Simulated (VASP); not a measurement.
# NiBO3 (R-3c) in VASP: single point with PBEsol

Aim: the single point of NiBO3 with PBEsol.

Program: VASP 6.6.1. These are calculated values, not measurements. Logs are shortened: lines on timing, memory, paths and dates and some standing lists are left out, and cuts for length are marked.

### 1 The structure

The structure is trigonal, space group R-3c (No. 167). Conventional cell: a = 4.542 Å, b = 4.542 Å, c = 14.534 Å, α = 90.00°, β = 90.00°, γ = 120.00°. O (site symmetry 2) has 1 B at 1.36 Å as nearest neighbours. Around Ni (site symmetry -3) lie 6 O at 2.01 Å. B (site symmetry 32) has 3 O at 1.36 Å as nearest neighbours.

The cell was built by a generator and needn't be a form met in nature.

### 2 Single point, PBEsol

INCAR reads:

```
ALGO = Fast
EDIFF = 1E-7
ENCUT = 520
GGA = PS
ISIF = 2
ISMEAR = -1
LASPH = T
LCHARG = T
LELF = T
LREAL = F
LVHAR = T
LWAVE = F
NBANDS = 42
NELM = 100
PREC = Accurate
SIGMA = 0.1
```

KPOINTS reads:

```
k-points
0
Gamma
  7 7 7
```

POSCAR reads:

```
NiBO3
1.0
    2.2711792400      3.9337974200      0.0000000000
   -2.2711792400      3.9337974200      0.0000000000
    0.0000000000     -2.6225282800      4.8445437800
O Ni B
6 2 2
Direct
    0.9516300000      0.2500000000      0.7500000000
    0.5483700000      0.9516300000      0.7500000000
    0.2500000000      0.5483700000      0.7500000000
    0.0483700000      0.7500000000      0.2500000000
    0.4516300000      0.0483700000      0.2500000000
    0.7500000000      0.4516300000      0.2500000000
    0.0000000000      0.0000000000      0.0000000000
    0.5000000000      0.5000000000      0.5000000000
    0.2500000000      0.2500000000      0.7500000000
    0.7500000000      0.7500000000      0.2500000000
```

Potentials or basis: VASP PAW PBE potentials, release 64 (O, Ni, B).

On the command line:

```bash
$ cat potpaw_PBE.64/O/POTCAR potpaw_PBE.64/Ni/POTCAR potpaw_PBE.64/B/POTCAR > POTCAR
$ mpirun -np 1 vasp_std > vasp.out
```

OUTCAR:

```text
EDIFF = 1E-7
   ENCUT = 520
   GGA = PS
   ISIF = 2
   ISMEAR = -1
   LASPH = T
   LREAL = F
   NELM = 100
   PREC = Accurate

 ion  position               nearest neighbor table
   1  0.952  0.250  0.750-   9 1.36   7 2.01   8 2.01
   2  0.548  0.952  0.750-   9 1.36   8 2.01   7 2.01
   3  0.250  0.548  0.750-   9 1.36   8 2.01   7 2.01
   4  0.048  0.750  0.250-  10 1.36   7 2.01   8 2.01
   5  0.452  0.048  0.250-  10 1.36   8 2.01   7 2.01
   6  0.750  0.452  0.250-  10 1.36   8 2.01   7 2.01
   7  0.000  0.000  0.000-   1 2.01   4 2.01   3 2.01   6 2.01   5 2.01   2 2.01
   8  0.500  0.500  0.500-   3 2.01   6 2.01   4 2.01   1 2.01   5 2.01   2 2.01
   9  0.250  0.250  0.750-   1 1.36   3 1.36   2 1.36
  10  0.750  0.750  0.250-   4 1.36   6 1.36   5 1.36

  LATTYP: Found a trigonal (rhomboedric) cell.
 ALAT       =     5.5088371127
 COS(alpha) =     0.6600515390

  Lattice vectors:

 A1 = (  -2.2711792400,   1.3112691400,   4.8445437800)
 A2 = (   0.0000000000,  -2.6225282800,   4.8445437800)
 A3 = (   2.2711792400,   1.3112691400,   4.8445437800)

Analysis of symmetry for initial positions (statically):
=====================================================================
 Subroutine PRICEL returns:
 Original cell was already a primitive cell.

 Routine SETGRP: Setting up the symmetry group for a
 trigonal (rhombohedral) supercell.

 Subroutine GETGRP returns: Found 12 space group operations
 (whereof  6 operations were pure point group operations)
 out of a pool of 12 trial point group operations.

The static configuration has the point symmetry S_6 .
 The point group associated with its full space group is D_3d.

Analysis of symmetry for dynamics (positions and initial velocities):
=====================================================================
 Subroutine PRICEL returns:
 Original cell was already a primitive cell.

 Routine SETGRP: Setting up the symmetry group for a
 trigonal (rhombohedral) supercell.

 Subroutine GETGRP returns: Found 12 space group operations
 (whereof  6 operations were pure point group operations)
 out of a pool of 12 trial point group operations.

The dynamic configuration has the point symmetry S_6 .
 The point group associated with its full space group is D_3d.

 Subroutine INISYM returns: Found 12 space group operations
 (whereof  6 operations are pure point group operations),
 and found     1 'primitive' translations

----------------------------------------------------------------------------------------

                                     Primitive cell

  volume of cell :      86.5658

  direct lattice vectors                    reciprocal lattice vectors
     2.271179240  3.933797420  0.000000000     0.220149952  0.127103647  0.068805841
    -2.271179240  3.933797420  0.000000000    -0.220149952  0.127103647  0.068805841
     0.000000000 -2.622528280  4.844543780     0.000000000  0.000000000  0.206417786

  length of vectors
     4.542358119  4.542358119  5.508834633     0.263354480  0.263354480  0.206417786

  position of ions in fractional coordinates (direct lattice)
     0.951630000  0.250000000  0.750000000
     0.548370000  0.951630000  0.750000000
     0.250000000  0.548370000  0.750000000
     0.048370000  0.750000000  0.250000000
     0.451630000  0.048370000  0.250000000
     0.750000000  0.451630000  0.250000000
     0.000000000  0.000000000  0.000000000
     0.500000000  0.500000000  0.500000000
     0.250000000  0.250000000  0.750000000
     0.750000000  0.750000000  0.250000000

  ion indices of the primitive-cell ions
   primitive index   ion index
                 1           1
                 2           2
                 3           3
                 4           4
                 5           5
                 6           6
                 7           7
                 8           8
                 9           9
                10          10

----------------------------------------------------------------------------------------

 KPOINTS: k-points

Automatic generation of k-mesh.
 Grid dimensions read from file:
 generate k-points for:    7    7    7

 Generating k-lattice:

  Cartesian coordinates                     Fractional coordinates (reciprocal lattice)
     0.031449993  0.018157664  0.009829406     0.142857143  0.000000000  0.000000000
    -0.031449993  0.018157664  0.009829406     0.000000000  0.142857143  0.000000000
     0.000000000  0.000000000  0.029488255     0.000000000  0.000000000  0.142857143

  Length of vectors
     0.037622069  0.037622069  0.029488255

  Shift w.r.t. Gamma in fractional coordinates (k-lattice)
     0.000000000  0.000000000  0.000000000

 Subroutine IBZKPT returns following result:
 ===========================================

 Found     44 irreducible k-points:

 Following reciprocal coordinates:
            Coordinates               Weight
  0.000000  0.000000  0.000000      1.000000
  0.142857  0.000000 -0.000000      6.000000
  0.285714  0.000000 -0.000000      6.000000
  0.428571  0.000000 -0.000000      6.000000
  0.142857  0.142857 -0.000000      6.000000
  0.285714  0.142857 -0.000000     12.000000
[... 16 lines left out ...]
  0.142857  0.142857  0.142857      6.000000
  0.285714  0.142857  0.142857     12.000000
 [... further k-points ...]
   k-points           NKPTS =     44   k-points in BZ     NKDIM =     44   number of bands    NBANDS=     42
   number of dos      NEDOS =    301   number of ions     NIONS =     10
   total plane-waves  NPLWV =  54432
   dimension x,y,z NGX =    36 NGY =   36 NGZ =   42
   dimension x,y,z NGXF=    72 NGYF=   72 NGZF=   84
   ions per type =               6   2   2
   NGX,Y,Z   is equivalent  to a cutoff of  13.18, 13.18, 12.67 a.u.
   NGXF,Y,Z  is equivalent  to a cutoff of  26.35, 26.35, 25.35 a.u.
 SYSTEM =  unknown system
   PREC   = accura    normal or accurate (medium, high low for compatibility)
   ISTART =      0    job   : 0-new  1-cont  2-samecut
   ICHARG =      2    charge: 1-file 2-atom 10-const
   ISPIN  =      1    spin polarized calculation?
   LNONCOLLINEAR =      F non collinear calculations
   LSORBIT =      F    spin-orbit coupling
   LASPH  =      T    aspherical Exc in radial PAW
   ENCUT  =  520.0 eV  38.22 Ry    6.18 a.u.   8.45  8.45 10.24*2*pi/ulx,y,z
   NELM   =    100;   NELMIN=  2; NELMDL= -5     # of ELM steps
   EDIFF  = 0.1E-06   stopping-criterion for ELM
   LREAL  =      F    real-space projection
   EDIFFG = 0.1E-05   stopping-criterion for IOM
   NSW    =      0    number of steps for IOM
   IBRION =     -1    ionic relax: 0-MD 1-quasi-New 2-CG
   NFREE  =      0    steps in history (QN), initial steepest desc. (CG)
   ISIF   =      2    stress and relaxation
   ISYM   =      2    0-nonsym 1-usesym 2-fastsym
   POTIM  = 0.5000    time-step for ionic-motion
   TEBEG  =    0.0;   TEEND  =   0.0 temperature during run
   PSTRESS=    0.0 pullay stress
   NELECT =      62.0000    total number of electrons
   NUPDOWN=      -1.0000    fix difference up-down
   EMIN   =  10.00;   EMAX   =-10.00  energy-range for DOS
   EFERMI =   0.00;   METHOD = LEGACY
   ISMEAR =    -1;   SIGMA  =   0.10  broadening in eV -4-tet -1-fermi 0-gaus
   EFERMI_NEDOS =   21; number of points for ismear=-14 and -15
   IALGO  =     68    algorithm
   IMIX   =      4    mixing-type and parameters
     AMIX     =   0.40;   BMIX     =  1.00
     AMIX_MAG =   1.60;   BMIX_MAG =  1.00
  volume/ion in A,a.u.               =       8.66        58.42
  Fermi-wavevector in a.u.,A,eV,Ry     =   1.464727  2.767932 29.190275  2.145425
  Thomas-Fermi vector in A             =   2.580668
   LORBIT       =      0    0 simple, 1 ext, 2 COOP (PROOUT), +10 PAW based schemes
   GGA     = PS    functional components
   LHFCALC =     F    Hartree Fock is set to
   AEXX    =    0.0000 exact exchange contribution
   IVDW    =     0    specifies the selected vdW correction
   LEPSILON=     F    determine dielectric tensor
   LRPA    =     F    only Hartree local field effects (RPA)
 non-spin polarized calculation
 RMM-DIIS sequential band-by-band and
  energy-cutoff  :      520.00
  volume of cell :       86.57
 maximum number of plane-waves:      2370
 NGX is ok and might be reduce to    36
   NGX = 17   NGY = 17   NGZ = 21

 number of electron      62.0000003 magnetization

 Free energy of the ion-electron system (eV)
  ---------------------------------------------------
  ext. energy  EPLUGINS =         0.00000000
  ---------------------------------------------------
  free energy    TOTEN  =       -72.56997457 eV

  energy without entropy =      -72.39687977  energy(sigma->0) =      -72.48342717

 E-fermi :   4.1876     XC(G=0): -11.8292

 val. band max:        4.1854055123   @ k =   0.1429   0.0000   0.2857
 cond. band min:       4.1954715282   @ k =   0.4286   0.1429   0.1429
 fundamental gap:      0.0100660159
 Fermi energy:         4.1875777997

 k-point     1 :       0.0000    0.0000    0.0000
  band No.  band energies     occupation
      1     -16.6796      2.00000
      2     -15.5812      2.00000
      3     -14.3371      2.00000
      4     -14.3371      2.00000
      5     -14.0729      2.00000
      6     -14.0728      2.00000
[... 34 lines left out ...]
     41      16.4433      0.00000
     42      16.6763      0.00000

 k-point     2 :       0.1429    0.0000   -0.0000
  band No.  band energies     occupation
      1     -16.5916      2.00000
      2     -15.5731      2.00000
      3     -14.3856      2.00000
      4     -14.3432      2.00000
      5     -14.1395      2.00000
      6     -14.1192      2.00000
[... 34 lines left out ...]
     41      16.2327      0.00000
     42      17.5211      0.00000

 k-point     3 :       0.2857    0.0000   -0.0000
  band No.  band energies     occupation
      1     -16.3470      2.00000
      2     -15.5816      2.00000
      3     -14.5074      2.00000
      4     -14.3533      2.00000
      5     -14.3065      2.00000
      6     -14.2188      2.00000
[... 34 lines left out ...]
     41      16.1082      0.00000
     42      17.3558      0.00000

 k-point     4 :       0.4286    0.0000   -0.0000
  band No.  band energies     occupation
      1     -16.0112      2.00000
      2     -15.7122      2.00000
      3     -14.5824      2.00000
      4     -14.4930      2.00000
      5     -14.3448      2.00000
      6     -14.3025      2.00000
[... 844 lines left out ...]
     41      16.6103      0.00000
     42      16.6963      0.00000

 k-point    23 :       0.1429    0.1429    0.1429
  band No.  band energies     occupation
      1     -16.4719      2.00000
      2     -15.7165      2.00000
      3     -14.3649      2.00000
      4     -14.3074      2.00000
      5     -14.2336      2.00000
      6     -14.0989      2.00000
[... 34 lines left out ...]
     41      16.7271      0.00000
     42      17.0106      0.00000

 k-point    24 :       0.2857    0.1429    0.1429
  band No.  band energies     occupation
      1     -16.2779      2.00000
      2     -15.7203      2.00000
      3     -14.4850      2.00000
      4     -14.3828      2.00000
      5     -14.2892      2.00000
      6     -14.1584      2.00000
[... 34 lines left out ...]
     41      16.4119      0.00000
     42      16.9970      0.00000

 [... further k-points ...]
[... 5 lines left out ...]
  --------------------------------------------------------------------------------------
  -------------------------------------------------------------------------------------
  Total       -0.7090890     -0.7090888     -7.4392402      0.0000000     -0.0000051     -0.0000000
  in kB      -13.1239636    -13.1239609   -137.6869829      0.0000000     -0.0000947     -0.0000000
  external PRESSURE =     -54.6449692 kB  Pullay stress =       0.0000000 kB

 VOLUME and BASIS-vectors are now :
 -----------------------------------------------------------------------------
  energy-cutoff  :      520.00
  volume of cell :       86.57
      direct lattice vectors                 reciprocal lattice vectors
     2.271179240  3.933797420  0.000000000     0.220149952  0.127103647  0.068805841
    -2.271179240  3.933797420  0.000000000    -0.220149952  0.127103647  0.068805841
     0.000000000 -2.622528280  4.844543780     0.000000000  0.000000000  0.206417786

 POSITION                                       TOTAL-FORCE (eV/Angst)
 -----------------------------------------------------------------------------------
      1.59353      2.76007      3.63341        -0.855519     -1.481803     -0.000000
     -0.91588      3.93380      3.63341         1.711038     -0.000000     -0.000000
     -0.67765      1.17373      3.63341        -0.855519      1.481803      0.000000
     -1.59353      2.48499      1.21114         0.855519      1.481803      0.000000
      0.91588      1.31127      1.21114        -1.711038     -0.000000      0.000000
      0.67765      4.07134      1.21114         0.855519     -1.481803     -0.000000
      0.00000      0.00000      0.00000         0.000000      0.000000     -0.000000
      0.00000      2.62253      2.42227         0.000000      0.000000     -0.000000
      0.00000      0.00000      3.63341        -0.000000      0.000000     -0.000000
      0.00000      5.24506      1.21114         0.000000      0.000000     -0.000000
 -----------------------------------------------------------------------------------
    total drift:                                0.000000     -0.000000      0.000000

  FREE ENERGIE OF THE ION-ELECTRON SYSTEM (eV)
  ---------------------------------------------------
  free  energy   TOTEN  =       -72.5699745749 eV

  energy  without entropy=      -72.3968797712  energy(sigma->0) =      -72.48342717
```

Run time: 3.4 min. Hardware: 1 thread of AMD EPYC 9R45 (Zen 5), shared host; peak memory 0.27 GiB.

Results:

```yaml
Free_energy: -72.5700 eV
Pressure: -5.5 GPa
Largest_force: 1.711 eV/Å
Band_gap_on_the_k_mesh: none (metal or under the smearing width)
```

Forces on the atoms (eV/Å):
```
O   -0.856 -1.482  0.000
O    1.711  0.000  0.000
O   -0.856  1.482  0.000
O    0.856  1.482  0.000
O   -1.711  0.000  0.000
O    0.856 -1.482  0.000
Ni   0.000  0.000  0.000
Ni   0.000  0.000  0.000
B    0.000  0.000  0.000
B    0.000  0.000  0.000
```

Caveat: the PAW data sets were made with another functional, which shifts forces and pressure a little; the run has no spin polarisation; semilocal functionals often make such compounds metallic where correlation or magnetic order opens a gap, which also shifts bond lengths.
